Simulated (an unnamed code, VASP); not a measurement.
# Cross-check of Te2Mo between VASP and the unnamed code, part 2 of 2

Wanted: the spread between two codes on one cell, functional and k mesh. Of the first pair: The structure shown is the end of the unnamed-code relaxation below.

VASP 6.6.1 and the unnamed code.

So far. Step 3 (VASP: single point, PBEsol, relaxed cell, pair 1): The run ends at a pressure of -0.01 GPa, with forces up to 0.033 eV/Å.

### Step 5. The unnamed code: relaxation, PBEsol

Level of this step: the unnamed code beside VASP: Kohn-Sham DFT, plane waves, PBEsol (unnamed code).

The two programs are compared at the cell with which this relaxation starts, whose forces are those of its first step.

The structure compared here is the start of the unnamed-code relaxation; VASP solves that cell, so the two are compared at the walk's first step.

The input, input.yaml:

```yaml
crystal:
  lattice:
    - [3.53, 0.0, 0.0]
    - [-1.765, 3.05707, 0.0]
    - [0.0, 0.0, 20.0]
  atoms:
    - { symbol: Mo, position: [0.333333, 0.666667, 0.5] }
    - { symbol: Te, position: [0.666667, 0.333333, 0.59] }
    - { symbol: Te, position: [0.666667, 0.333333, 0.41] }
  periodic: [true, true, false]
kpoints:
  mp_grid: { grid: [9, 9, 1] }
hamiltonian:
  xc: pbesol
  pseudopotentials: { kind: paw, paw: { folder: soft_1 }, xc_functional: pbe }
scf:
  occupations: { method: gaussian, width: 0.02 }
output:
  forces: true
  stress: true
  eigenvalues: true
  write_density: true
  write_potential: true
  elf: true
  volumetric_format: npy
relax:
  adjacent_minimum: "off"
  f_tol: 0.005
  max_steps: 80
  cell: { stress_2d_tol: 0.02 }
```

Run with:

```bash
dft run input.yaml --threads 4 --pin off --max-ram 16384MiB --backend cpu --events-out ev --progress --plain --runs-dir out
```

Numbers of over 12 decimals in the logs are rounded to 6 here.

What it wrote:

```text
[...]
° read free of the cell's end (the report's vacuum.weakly_bound_levels)
--- Relaxed structure (5 steps of the walk, 5 accepted, 1 SCFs on fresh bases) ---
[...]
cell:  # Å, volume = 327.1795 Å³
    - [3.490976, 0.0, 0]
    - [-1.745488, 3.023274, 0]
    - [0, 0, 31.0]
  atoms:
    - { symbol: Mo, position: [0.333333, 0.666667, 0.322581] }
    - { symbol: Te, position: [0.666667, 0.333333, 0.380754] }
    - { symbol: Te, position: [0.666667, 0.333333, 0.264408] }
[key lines of the parts left out:]
SCF converged after 8 iterations
Free energy (F): -18701.485408 eV
Fermi energy:    -4.324562 eV
P = ½ c Tr σ = 0.0010 N/m
```

It took 27 s on 4 threads of Arm Neoverse V1, shared host; peak memory 0.63 GiB.

### Step 6. VASP: single point, PBEsol, start cell, pair 2

The same cell, functional, mesh and smearing now go to VASP, with its own data sets.

The input, INCAR:

```
SYSTEM = Te2Mo
PREC = Accurate
ENCUT = 400
EDIFF = 1E-06
NELM = 120
ISMEAR = 0
SIGMA = 0.02
LREAL = .FALSE.
ALGO = Normal
GGA = PS
NBANDS = 19
LASPH = .TRUE.
LORBIT = 11
LWAVE = .FALSE.
LCHARG = .FALSE.
ISIF = 2
LDIPOL = .TRUE.
IDIPOL = 3
DIPOL = 0.5 0.5 0.323
LVHAR = .TRUE.
GGA_COMPAT = .FALSE.
EFERMI = MIDGAP
NELMDL = -8
KPAR = 2
```

The input, POSCAR:

```
Te2Mo
1.0
    3.5300000000      0.0000000000      0.0000000000
   -1.7650000000      3.0570700000      0.0000000000
    0.0000000000      0.0000000000     31.0000000000
Mo Te
1 2
Direct
    0.3333333879      0.6666667757      0.3225806452
    0.6666666121      0.3333332243      0.3806451613
    0.6666666121      0.3333332243      0.2645161290
```

The input, KPOINTS:

```
Automatic mesh
0
Gamma
9 9 1
0 0 0
```

Potentials, in the order of the species: Mo_sv and Te (PBE family, release 64).

Run with:

```bash
mpirun -np 2 vasp_std
```

What it wrote:

```text
[banner, memory and clock lines left out]
running    2 mpi-ranks, on    1 nodes
[...]
[... a notice as in an earlier step ...]

 LDA part: xc-table for (Slater+PW92), standard interpolation
 POSCAR, INCAR and KPOINTS ok, starting setup
[...]
entering main loop
       N       E                     dE             d eps       ncg     rms          rms(c)
DAV:   1     0.117835607854E+03    0.11784E+03   -0.11040E+04   648   0.807E+02
DAV:   2    -0.100671582773E+02   -0.12790E+03   -0.12588E+03   646   0.179E+02
DAV:   3    -0.201754026121E+02   -0.10108E+02   -0.10031E+02   642   0.445E+01
DAV:   4    -0.203841757586E+02   -0.20877E+00   -0.20829E+00   669   0.660E+00
[...]
DAV:  24    -0.196036428807E+02   -0.23539E-05   -0.40753E-08   346   0.945E-04    0.350E-04
DAV:  25    -0.196036443604E+02   -0.14797E-05   -0.20599E-08   342   0.452E-04    0.205E-04
DAV:  26    -0.196036452962E+02   -0.93579E-06   -0.86417E-09   310   0.282E-04
   1 F= -.19603645E+02 E0= -.19603645E+02  d E =0.000000E+00
```

From OUTCAR (step 6):

```text
  Total       -1.0533692     -1.0533694     -0.5650797      0.0000000      0.0000000      0.0000000
  in kB       -5.0448634     -5.0448645     -2.7063160      0.0000000      0.0000000      0.0000000
  external PRESSURE =      -4.2653480 kB  Pullay stress =       0.0000000 kB

 POSITION                                       TOTAL-FORCE (eV/Angst)
 -----------------------------------------------------------------------------------
      0.00000      2.03805     10.00000         0.000000      0.000000      0.000000
      1.76500      1.01902     11.80000        -0.000000     -0.000000     -0.128712
      1.76500      1.01902      8.20000        -0.000000     -0.000000      0.128712
 -----------------------------------------------------------------------------------
    total drift:                               -0.000000     -0.000453      0.000072

  FREE ENERGIE OF THE ION-ELECTRON SYSTEM (eV)
  ---------------------------------------------------
  free  energy   TOTEN  =       -19.6036452962 eV

  energy  without entropy=      -19.6036452962  energy(sigma->0) =      -19.60364530

[... 1 part as in an earlier step ...]

[... 2 further parts left out ...]
[key lines of the parts left out:]
E-fermi :  -1.5343
```

The run ends at a pressure of -0.43 GPa, with forces up to 0.13 eV/Å.

### Step 7. Side by side

What differs besides the data sets and the points named for the pairs above, as far as they apply: the data sets hold 46 valence electrons in the unnamed code (on its PAW soft_1 files) and 26 in VASP; the unnamed code takes its cutoff from its data sets, VASP runs at 400 eV. Total energies have different zeros and are not compared.

Forces (eV/Å; atoms numbered as in POSCAR):

```
atom       unnamed x, y, z          VASP x, y, z
 Mo1   0.000, 0.000, 0.000   0.000, 0.000, 0.000
 Te2  0.000, 0.000, -0.159  0.000, 0.000, -0.129
 Te3   0.000, 0.000, 0.159   0.000, 0.000, 0.129
```

The forces differ by 14 meV/Å r.m.s., which is 23.6 % of the r.m.s. force of 0.061 eV/Å (both taken over all components). Where the cell holds vacuum, a pressure given here is an average over it and none of the material.

### Step 8. The unnamed code: relaxation, PBEsol

This run makes the geometry at which the two programs are then compared.

The structure compared here is the end of the unnamed-code relaxation.

This is the run of step 5 again, met here at its other cell.

### Step 9. VASP: single point, PBEsol, relaxed cell, pair 3

The same cell, functional, mesh and smearing now go to VASP, with its own data sets.

INCAR is that of step 6.

The input, POSCAR:

```
Te2Mo
1.0
    3.4909760873      0.0000000000      0.0000000000
   -1.7454880436      3.0232739756      0.0000000000
    0.0000000000      0.0000000000     31.0000000000
Mo Te
1 2
Direct
    0.3333333333      0.6666666667      0.3225806452
    0.6666666667      0.3333333333      0.3807536595
    0.6666666667      0.3333333333      0.2644076308
```

KPOINTS is that of step 6.

Run with:

```bash
mpirun -np 2 vasp_std
```

What it wrote:

```text
[... set-up lines as in an earlier step ...]
 entering main loop
       N       E                     dE             d eps       ncg     rms          rms(c)
DAV:   1     0.115200133923E+03    0.11520E+03   -0.11136E+04   648   0.813E+02
[... 25 cycles as in an earlier step ...]
   1 F= -.19613380E+02 E0= -.19613380E+02  d E =0.000000E+00
```

Hardware: 2 MPI ranks of Intel Xeon Platinum 8259CL at 2.50GHz (Skylake/Cascade Lake), shared host.

From OUTCAR (step 9):

```text
[... 6 parts as in an earlier step ...]

[... 1 further part left out ...]
[key lines of the parts left out:]
E-fermi :  -1.4083
```

The run ends at a pressure of -0.01 GPa, with forces up to 0.033 eV/Å.

### Step 10. Comparison

What differs besides the data sets and the points named for the pairs above, as far as they apply: the data sets hold 46 valence electrons in the unnamed code (on its PAW soft_1 files) and 26 in VASP. Total energies have different zeros and are not compared.

Both answers:

```csv
quantity,unnamed code,VASP,difference
gap on the k mesh (eV),1.203,1.202,+0.001
```

The largest component of a force difference here is 32 meV/Å. A gap on the mesh is an upper bound, since the band edges may lie between its points. Where the cell holds vacuum, a pressure given here is an average over it and none of the material.

### Step 11. What came out

```json
{
 "r.m.s. force difference (single point, PBEsol, relaxed cell, pair 1)": "15 meV/Å",
 "r.m.s. force difference (single point, PBEsol, start cell, pair 2)": "14 meV/Å",
 "r.m.s. force difference (single point, PBEsol, relaxed cell, pair 3)": "15 meV/Å"
}
```

In words: The r.m.s. force difference is 15 meV/Å (single point, PBEsol, relaxed cell, pair 1), beyond the 12 meV/Å picked in this series as the mark of a large difference. The data sets hold unlike numbers of valence electrons (46 in the unnamed code and 26 in VASP), so part of the differences may come from the potentials. What causes the difference of the single point, PBEsol, relaxed cell, pair 1 pair stays open here. What causes the difference of the single point, PBEsol, start cell, pair 2 pair stays open here. What causes the difference of the single point, PBEsol, relaxed cell, pair 3 pair stays open here. Pairs 1 and 3 hold one cell, so they aren't independent. 1 further pair of this series is not shown here. How closely two codes agree says nothing of how well the functional describes the real material.

[Lines on the potential files, build, host, timing and source positions are cut from VASP's logs without a mark.]

[Logs are printed without paths, hosts, clocks, repeated set-up lines and the standing remarks that a program may print on its own settings, such as how far it seeks lower states.]

[Hosts, paths, dates, database ids (printed as entryN), source tags and the programs' standing remarks are cut or masked in the printed files.]

[VASP runs that did not converge can be left out without a line of their own.]
